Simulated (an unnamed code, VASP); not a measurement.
**TaN (TaN strained to the junction's net) in two plane-wave programs**

Wanted: the spread between two codes on one cell, functional and k mesh. The cell is generated by rule, not measured, and may not be a known phase. The structure shown is the end of the unnamed-code relaxation below.

Method: plane waves, with VASP 6.6.1 beside it; PBE, in the unnamed code.

The structure was built from a prototype and need not be the compound's stable phase.

## Step 1: The structure

The structure is trigonal, space group R-3m (No. 166). Conventional cell: a = 3.274 Å, b = 3.274 Å, c = 7.213 Å, α = 90.00°, β = 90.00°, γ = 120.00°. Nearest to Ta lie 6 N at 2.24 Å. Nearest to N lie 6 Ta at 2.24 Å. Farther neighbours and most contacts between anions are not listed.

Structure file:

```cif
data_structure
_symmetry_space_group_name_H-M 'P 1'
_symmetry_Int_Tables_number 1
_cell_length_a 3.2740
_cell_length_b 3.2740
_cell_length_c 7.2129
_cell_angle_alpha 90.000
_cell_angle_beta 90.000
_cell_angle_gamma 120.000
_cell_volume 66.96
loop_
_atom_site_label
_atom_site_type_symbol
_atom_site_fract_x
_atom_site_fract_y
_atom_site_fract_z
_atom_site_occupancy
Ta1 Ta 0.00000 0.00000 0.00000 1
Ta2 Ta 0.66667 0.33333 0.33333 1
Ta3 Ta 0.33333 0.66667 0.66667 1
N4 N 0.33333 0.66667 0.16667 1
N5 N 0.00000 0.00000 0.50000 1
N6 N 0.66667 0.33333 0.83333 1
```

## Step 2: unnamed code: relaxation, PBE

The unnamed code runs on its default PAW (the set named soft_2) files.

This run makes the geometry at which the two programs are then compared.

input.yaml reads:

```yaml
crystal:
  lattice:
    - [3.274, 0.0, 0.0]
    - [-1.637, 2.835367172, 0.0]
    - [0.0, 0.0, 7.4008891756]
  atoms:
    - { symbol: Ta, position: [0.0, 0.0, 0.0] }
    - { symbol: "N", position: [0.3333333333, 0.6666666667, 0.1666666667] }
    - { symbol: Ta, position: [0.6666666667, 0.3333333333, 0.3333333333] }
    - { symbol: "N", position: [0.0, 0.0, 0.5] }
    - { symbol: Ta, position: [0.3333333333, 0.6666666667, 0.6666666667] }
    - { symbol: "N", position: [0.6666666667, 0.3333333333, 0.8333333333] }
kpoints:
  mp_grid: { grid: [12, 12, 4] }
scf:
  occupations: { method: fermi_dirac, width: 0.1 }
  max_iter: 150
hamiltonian:
  xc: pbe
relax:
  f_tol: 0.01
  max_steps: 40
  cell: { fix: [a, b, angles] }
```

Run with:

```console
$ dft run input.yaml --threads 4 --pin off --max-ram 12288MiB --backend cpu --events-out ev --progress --plain --runs-dir out
```

Numbers of over 12 decimals in the logs are rounded to 6 here.

Output:

```text
Engine: dft, aarch64-unknown-linux-gnu
Pseudopotentials: kind: paw
Pseudopotential: Ta, paw, valence charge 13, recommended cutoff 420 eV (normal), Ta.paw
Pseudopotential: N, paw, valence charge 5, recommended cutoff 420 eV (normal), N.paw
Functional definition: PBE
  parameter kappa = 0.804
  parameter beta = 0.066725
  exchange = pbe_x(kappa = kappa, mu = beta*pi^2/3)
  correlation = pbe_c(beta = beta)
Crystal: 6 atoms, lattice volume = 68.702 Å³
Basis set: ecut = 420 eV, 1393 PW (Γ), exchange–correlation on 48×48×100 points (8 copies of the dense FFT grid, shifted against one another)
Bands: 33, of which v1, the nominal top of the filled ones, is band 27 counted from 1 (26 counted from 0)
Symmetry: 36 space group operations
Space group: R-3m (ITA 166), of the structure as read, at distance tolerance 4.1e-5 Å
k-points: 69 of 576
Non-local potential: Ta, projectors of the file, l = 0: 3, l = 1: 2, l = 2: 2, l = 3: 1
Non-local potential: N, projectors of the file, l = 0: 2, l = 1: 2, l = 2: 1
PAW form: soft (Blöchl's): semilocal exchange-correlation on the pseudo side does not see the compensation charge
PAW one-centre angular grid: Ta, 590 points (default); XC on 64 Gauss nodes
PAW one-centre angular grid: N, 110 points (default); XC on 64 Gauss nodes
Initial density: superposition of atomic densities (neutral atoms: chi_scale 0, normalization atom), corrected by the library's trained network
Initial wavefunctions: pseudopotential atomic-orbital guess
Functional: x = pbe(κ = 0.804, μ = 0.219515), c = pbe(β = 0.066725)
SCF iter   1: F=—  HF=-30953.449204 eV  |F-HF|=—  |Δ(HF+E_count)|=         —  Δρ=2.87e-3  dr2=3.47e-3  ethr=1.77e-3  ⟨swp⟩=5.4  Hψ=20170  notcnv=0  defer=12
automatic band count: the SCF goes on with 39 bands, as 33 were too few: the levels above may hold too much charge
preconditioner: auto → Kerker (q_TF=auto, 2.621 Å⁻¹)  [metal: Δε(μ)=0.023 eV  Ē_g=10.311 eV  σ=0.100 eV  W_gap=0.06  n_scr=24 (ndim 8)  ℏωp=24.5 eV  f_vac=0.000  D(μ)=3.04/eV (n_scr^D=36)]
SCF iter   2: F=—  HF=-30953.448927 eV  |F-HF|=—  |Δ(HF+E_count)|=   2.77e-4  Δρ=1.69e-3  dr2=1.35e-3  ethr=6.42e-6  ⟨swp⟩=2.1  Hψ=4627  notcnv=0  defer=10
SCF iter   3: F=—  HF=-30953.449069 eV  |F-HF|=—  |Δ(HF+E_count)|=   1.42e-4  Δρ=2.71e-4  dr2=3.53e-5  ethr=2.50e-6  ⟨swp⟩=2.0  Hψ=3472  notcnv=0  defer=10
SCF iter   4: F=—  HF=-30953.449050 eV  |F-HF|=—  |Δ(HF+E_count)|=   1.84e-5  Δρ=8.49e-5  dr2=4.56e-6  ethr=6.55e-8  ⟨swp⟩=2.0  Hψ=3608  notcnv=0  defer=10
SCF iter   5: F=—  HF=-30953.449050 eV  |F-HF|=—  |Δ(HF+E_count)|=   7.50e-7  Δρ=1.93e-5  dr2=2.08e-7  ethr=8.44e-9  ⟨swp⟩=2.3  Hψ=3343  notcnv=0  defer=10
SCF iter   6: F=-30953.449050 eV  HF=-30953.449050 eV  |F-HF|=1.25e-9  |Δ(HF+E_count)|=   1.70e-8  Δρ=3.28e-6  dr2=4.79e-9  ethr=1.85e-10  ⟨swp⟩=4.0  Hψ=7713  notcnv=0
SCF 1 converged in 6 iterations: F = -30953.449050 eV  dr2 = 4.79e-9
  greatest PAW one-centre occupation: 0.999 electrons in one spin orbital (limit 2), on the Ta atom at site 4 (counted from 0), in its partial waves of l = 0
relax step   1: F+E_penalty+E_count = -30953.44904970 eV  Δ(F+E_penalty+E_count) = +0.000e0 eV  max|allowed force component| = 4.518e-26 eV/Å  Δτ_max = 0.0000 Å  P = -17.053 GPa  Ω = 68.702 Å³  fix = [a, b, alpha, beta, gamma]  reactions: a -20.619, b -20.619 GPa  (6 SCF iters, dr2 threshold 1.00e-7 eV, accepted)
[...]
relax step   5: F+E_penalty+E_count = -30953.50452569 eV  Δ(F+E_penalty+E_count) = +3.986e-3 eV  max|allowed force component| = 2.469e-26 eV/Å  Δτ_max = 0.0000 Å  P = -10.186 GPa  Ω = 66.988 Å³  fix = [a, b, alpha, beta, gamma]  reactions: a -15.181, b -15.181 GPa  stress off target by 1.96e-1 GPa on what of the cell is left free  SCF on the basis re-selected at this cell (its energy is not comparable with the rows above)  (9 SCF iters)
[...]
relax step   6: F+E_penalty+E_count = -30953.50463540 eV  Δ(F+E_penalty+E_count) = -1.097e-4 eV  max|allowed force component| = 5.802e-27 eV/Å  Δτ_max = 0.0000 Å  P = -10.053 GPa  Ω = 66.957 Å³  energy of the carried Pulay correction = +9.061e-5 eV  fix = [a, b, alpha, beta, gamma]  reactions: a -15.078, b -15.078 GPa  (6 SCF iters, dr2 threshold 9.61e-8 eV, accepted)
[...]
relax step   7: F+E_penalty+E_count = -30953.50451859 eV  Δ(F+E_penalty+E_count) = +1.168e-4 eV  max|allowed force component| = 2.072e-26 eV/Å  Δτ_max = 0.0000 Å  P = -10.055 GPa  Ω = 66.957 Å³  fix = [a, b, alpha, beta, gamma]  reactions: a -15.079, b -15.079 GPa  stress off target by 6.31e-3 GPa on what of the cell is left free  SCF on the basis re-selected at this cell (its energy is not comparable with the rows above)  (7 SCF iters)
basis re-selected at this cell: Δ(F+E_penalty+E_count) = +1.168e-4 eV, ΔP = -0.001 GPa vs the last step (what re-selecting the basis moved, of the pressure what is left beyond the Pulay correction that the steps carried, after the strain that the cell walked since its last selection, with what the two solves' SCF thresholds leave and, on support functions, any second-order correction that the steps lacked; it is no m [...]
SCF converged after 7 iterations
Free energy (F): -30953.504519 eV
Harris-Foulkes:  -30953.504519 eV  (|F-HF|=2.91e-11)
Internal energy: -30953.409133 eV  (E = F + TS)
E sigma→0 (E₀):  -30953.456826 eV
Entropy (-TS):   -0.095386 eV (-15.898 meV/atom)
Fermi energy:    20.499674 eV
--- Per-component energies (eV) ---
  E_band       = -186.579618
  E_kinetic    = 1493.263246
  E_local      = -1845.439849  (includes V_loc(G=0)·N_el)
  E_nonlocal   = 178.222894
  E_hartree    = 613.841713
  E_xc         = -837.497892
  E_vxc        = -844.099927  (∫ρ·V_xc dr)
  E_paw        = -25571.415303  (= ΣΔE_a)
  E_vpaw       = -396.210024  (= ΣTr[D̂ρ^β])
  E_aug_tail   = 0.000615  (compensation charges beyond the density's cutoff)
  E_ewald      = -4984.384558
  E_smearing   = -0.095386  (= −TS)
  E_closure    = -0.000000  (closes the sum)
  Σ components = -30953.504519   (vs F -30953.504519, Δ=0.00e0)
--- Forces (eV/Å), atoms counted from 1 ---
  atom   1  Ta     0.00000000     0.00000000     0.00000000
  atom   2  N      0.00000000     0.00000000     0.00000000
  atom   3  Ta    -0.00000000     0.00000000     0.00000000
  atom   4  N     -0.00000000     0.00000000     0.00000000
  atom   5  Ta     0.00000000     0.00000000     0.00000000
  atom   6  N      0.00000000    -0.00000000    -0.00000000
  max |Σ_I F_I| component: 8.88e-27 eV/Å
--- Stress (GPa, compression-positive) ---
      -15.078601       0.000000       0.000000
       -0.000000     -15.078601      -0.000000
       -0.000000      -0.000000      -0.006308
  P = ⅓ Tr σ = -10.0545 GPa (-100.545 kbar)
--- Relaxed structure (5 steps of the walk, 5 accepted, 2 SCFs on fresh bases) ---
  F+E_penalty+E_count = -30953.50451859 eV   max|allowed force component| = 2.072e-26 eV/Å   (the final SCF, on the basis selected at the relaxed cell)
  cell:  # Å, volume = 66.9573 Å³
    - [3.274000, 0, 0]
    - [-1.637000, 2.835367, 0]
    - [0, 0, 7.212897]
  atoms:
    - { symbol: Ta, position: [0, 0, 0.0] }
    - { symbol: N, position: [0.333333, 0.666667, 0.166667] }
    - { symbol: Ta, position: [0.666667, 0.333333, 0.333333] }
    - { symbol: N, position: [0, 0, 0.500000] }
    - { symbol: Ta, position: [0.333333, 0.666667, 0.666667] }
    - { symbol: N, position: [0.666667, 0.333333, 0.833333] }
```

The job ended after 14 s (4 threads of Arm Neoverse V2, shared host; peak memory 0.47 GiB).

The column dr2 measures how far the density is from self-consistency, as an energy; F and HF (Harris–Foulkes) agree once it is small.

## Step 3: VASP: single point, PBE

The same cell, functional, mesh and smearing now go to VASP, with its own data sets.

Lines of VASP's logs that name or quote its potential files are left out.

INCAR reads:

```
SYSTEM = TaN
PREC = Accurate
ENCUT = 600
EDIFF = 1E-06
NELM = 120
ISMEAR = -1
SIGMA = 0.1
LREAL = .FALSE.
ALGO = Normal
GGA = PE
NBANDS = 30
LASPH = .TRUE.
LORBIT = 11
LWAVE = .FALSE.
LCHARG = .FALSE.
ISIF = 2
GGA_COMPAT = .FALSE.
KPAR = 2
```

POSCAR reads:

```
TaN
1.0
    3.2740000000      0.0000000000      0.0000000000
   -1.6370000000      2.8353671720      0.0000000000
    0.0000000000      0.0000000000      7.2128969401
Ta N
3 3
Direct
    0.0000000000      0.0000000000      0.0000000000
    0.6666666667      0.3333333333      0.3333333333
    0.3333333333      0.6666666667      0.6666666667
    0.3333333333      0.6666666667      0.1666666667
    0.0000000000      0.0000000000      0.5000000000
    0.6666666667      0.3333333333      0.8333333333
```

KPOINTS reads:

```
Automatic mesh
0
Gamma
12 12 4
0 0 0
```

Potentials, in the order of the species: Ta_pv and N (PBE family, release 64).

Run with:

```console
$ mpirun -np 2 vasp_std
```

Output:

```text
[banner, memory and clock lines left out]
running    2 mpi-ranks, on    1 nodes
 distrk:  each k-point on    1 cores,    2 groups
 distr:  one band on    1 cores,    1 groups

 POSCAR found type information on POSCAR TaN
 POSCAR found :  2 types and       6 ions
 LDA part: xc-table for (Slater+PW92), standard interpolation
 POSCAR, INCAR and KPOINTS ok, starting setup
 FFT: planning ... GRIDC
 FFT: planning ... GRID_SOFT
 FFT: planning ... GRID
 WAVECAR not read
 entering main loop
       N       E                     dE             d eps       ncg     rms          rms(c)
DAV:   1     0.476793610640E+03    0.47679E+03   -0.28676E+04  4140   0.187E+03
DAV:   2    -0.411988481322E+02   -0.51799E+03   -0.50154E+03  4754   0.515E+02
DAV:   3    -0.735190259801E+02   -0.32320E+02   -0.31395E+02  5186   0.119E+02
DAV:   4    -0.743703856184E+02   -0.85136E+00   -0.82766E+00  5386   0.170E+01
DAV:   5    -0.743901518978E+02   -0.19766E-01   -0.19545E-01  5240   0.193E+00    0.374E+01
DAV:   6    -0.655703340070E+02    0.88198E+01   -0.56030E+01  5258   0.403E+01    0.165E+01
DAV:   7    -0.653201976364E+02    0.25014E+00   -0.29404E+00  5032   0.928E+00    0.884E+00
DAV:   8    -0.652638576558E+02    0.56340E-01   -0.31096E-01  4964   0.381E+00    0.797E-01
DAV:   9    -0.652523840416E+02    0.11474E-01   -0.65646E-02  5230   0.119E+00    0.243E-01
DAV:  10    -0.652524502405E+02   -0.66199E-04   -0.60750E-03  5414   0.565E-01    0.114E-01
DAV:  11    -0.652521600306E+02    0.29021E-03   -0.10657E-03  5206   0.181E-01    0.258E-02
DAV:  12    -0.652521581431E+02    0.18876E-05   -0.96466E-05  5390   0.557E-02    0.503E-03
DAV:  13    -0.652521576182E+02    0.52482E-06   -0.14692E-06  3702   0.727E-03
   1 F= -.65252158E+02 E0= -.65204334E+02  d E =-.956467E-01
```

OUTCAR, selected parts (step 3):

```text
ion  position               nearest neighbor table
   1  0.000  0.000  0.000-   4 2.24   6 2.24   6 2.24   4 2.24   6 2.24   4 2.24   2 3.06   3 3.06
                             3 3.06   2 3.06   2 3.06   3 3.06
   2  0.667  0.333  0.333-   4 2.24   4 2.24   5 2.24   4 2.24   5 2.24   5 2.24   1 3.06   1 3.06
                             1 3.06   3 3.06   3 3.06   3 3.06
   3  0.333  0.667  0.667-   6 2.24   6 2.24   5 2.24   6 2.24   5 2.24   5 2.24   1 3.06   1 3.06
                             1 3.06   2 3.06   2 3.06   2 3.06
   4  0.333  0.667  0.167-   2 2.24   2 2.24   1 2.24   2 2.24   1 2.24   1 2.24
   5  0.000  0.000  0.500-   2 2.24   3 2.24   2 2.24   3 2.24   2 2.24   3 2.24
   6  0.667  0.333  0.833-   3 2.24   3 2.24   1 2.24   3 2.24   1 2.24   1 2.24

  LATTYP: Found a hexagonal cell.
 ALAT       =     3.2740000000
 C/A-ratio  =     2.2030839768

 Subroutine GETGRP returns: Found 12 space group operations
 (whereof 12 operations were pure point group operations)

The static configuration has the point symmetry D_3d.

 Found     69 irreducible k-points:

   k-points           NKPTS =     69   k-points in BZ     NKDIM =     69   number of bands    NBANDS=     30

   dimension x,y,z NGX =    28 NGY =   28 NGZ =   60
   dimension x,y,z NGXF=    56 NGYF=   56 NGZF=  120

   ENCUT  =  600.0 eV  44.10 Ry    6.64 a.u.   6.54  6.54 14.41*2*pi/ulx,y,z

   NELECT =      48.0000    total number of electrons

 k-points in reciprocal lattice and weights: Automatic mesh
   0.00000000  0.00000000  0.00000000       0.002
   0.08333333  0.00000000  0.00000000       0.010
   0.16666667  0.00000000  0.00000000       0.010
   0.25000000  0.00000000  0.00000000       0.010
   0.33333333  0.00000000  0.00000000       0.010
   0.41666667  0.00000000  0.00000000       0.010
   0.50000000  0.00000000  0.00000000       0.005
   0.08333333  0.08333333  0.00000000       0.010
   0.16666667  0.08333333  0.00000000       0.021
[...]
0.33333333  0.25000000  0.50000000       0.021
   0.33333333  0.33333333  0.50000000       0.003

 average (electrostatic) potential at core
       1 -35.5098       2 -35.5098       3 -35.5098       4 -61.6589       5 -61.6589
       6 -61.6589

 E-fermi :   8.9059

 k-point     1 :       0.0000    0.0000    0.0000
  band No.  band energies     occupation
    ...
     22       6.4128      2.00000
     23       6.4128      2.00000
     24       7.8013      1.99997
     25       8.8162      1.42054
     26       8.8162      1.42054
     27       9.2036      0.09695
     28       9.2037      0.09680
     29       9.6535      0.00113
     30       9.6535      0.00113

 k-point     2 :       0.0833    0.0000    0.0000
  band No.  band energies     occupation
    ...
     22       6.7756      2.00000
     23       6.8613      2.00000
     24       7.9886      1.99979
     25       8.0937      1.99941
     26       8.5377      1.95090
     27       9.1942      0.10596
     28       9.4728      0.00688
     29       9.8652      0.00014
     30      10.0946      0.00001

 k-point     3 :       0.1667    0.0000    0.0000
  band No.  band energies     occupation
    ...
     23       7.1150      2.00000
     24       7.6315      1.99999
     25       8.6706      1.82638
     26       8.7085      1.75609
     27       8.9984      0.56771
     28      10.2063      0.00000
     29      10.9277      0.00000
     30      11.0251      0.00000

  Total       -6.0633658     -6.0633658      0.1906516      0.0000000      0.0000000      0.0000000
  in kB     -145.0863806   -145.0863806      4.5619797      0.0000000      0.0000000      0.0000000
  external PRESSURE =     -95.2035938 kB  Pullay stress =       0.0000000 kB

  energy-cutoff  :      600.00
  volume of cell :       66.96
      direct lattice vectors                 reciprocal lattice vectors
     3.274000000  0.000000000  0.000000000     0.305436775  0.176344004  0.000000000
    -1.637000000  2.835367172  0.000000000     0.000000000  0.352688008  0.000000000
     0.000000000  0.000000000  7.212896940     0.000000000  0.000000000  0.138640550

 POSITION                                       TOTAL-FORCE (eV/Angst)
 -----------------------------------------------------------------------------------
      0.00000      0.00000      0.00000         0.000000     -0.000000     -0.000000
      1.63700      0.94512      2.40430        -0.000000     -0.000000      0.000000
     -0.00000      1.89024      4.80860         0.000000     -0.000000     -0.000000
     -0.00000      1.89024      1.20215         0.000000     -0.000000     -0.000000
      0.00000      0.00000      3.60645        -0.000000     -0.000000     -0.000000
      1.63700      0.94512      6.01075         0.000000      0.000000      0.000000
 -----------------------------------------------------------------------------------
    total drift:                               -0.000000      0.000000      0.000000

  FREE ENERGIE OF THE ION-ELECTRON SYSTEM (eV)
  ---------------------------------------------------
  free  energy   TOTEN  =       -65.2521576182 eV

  energy  without entropy=      -65.1565109215  energy(sigma->0) =      -65.20433427

 total charge
# of ion       s       p       d       tot
------------------------------------------
    1        0.268   6.194   2.381   8.843
    2        0.268   6.194   2.381   8.843
    3        0.268   6.194   2.381   8.843
    4        1.225   2.492   0.000   3.717
    5        1.225   2.492   0.000   3.717
    6        1.225   2.492   0.000   3.717
--------------------------------------------------
tot          4.480  26.056   7.143  37.679

[... 3 further parts left out ...]
```

The run ends at a pressure of -9.52 GPa.

## Step 4: Comparison

Known differences besides the potentials themselves: the data sets hold 54 valence electrons in the unnamed code (on its default PAW (the set named soft_2) files) and 48 in VASP; the cutoff is 420 eV in the unnamed code and 600 eV in VASP; the unnamed code's pressure holds a Pulay correction, VASP's none. Total energies have different zeros and are not compared.

Compared:

```tsv
quantity	unnamed code	VASP	difference
pressure (GPa)	-10.05	-9.52	-0.53
```

## Step 5: Outcome

* difference in pressure (single point, PBE): -0.53 GPa

In words: The difference in pressure is -0.53 GPa (single point, PBE), within the 1 GPa picked in this series as the mark of a large difference. The data sets hold unlike numbers of valence electrons (54 in the unnamed code and 48 in VASP), so part of the differences may come from the potentials. How closely two codes agree says nothing of how well the functional describes the real material.

[Lines on the potential files, build, host, timing and source positions are cut from VASP's logs without a mark.]

[Logs are printed without paths, hosts, clocks, repeated set-up lines and the standing remarks that a program may print on its own settings, such as how far it seeks lower states.]

[Hosts, paths, dates, database ids (printed as entryN), source tags and the programs' standing remarks are cut or masked in the printed files.]

[VASP runs that did not converge can be left out without a line of their own.]
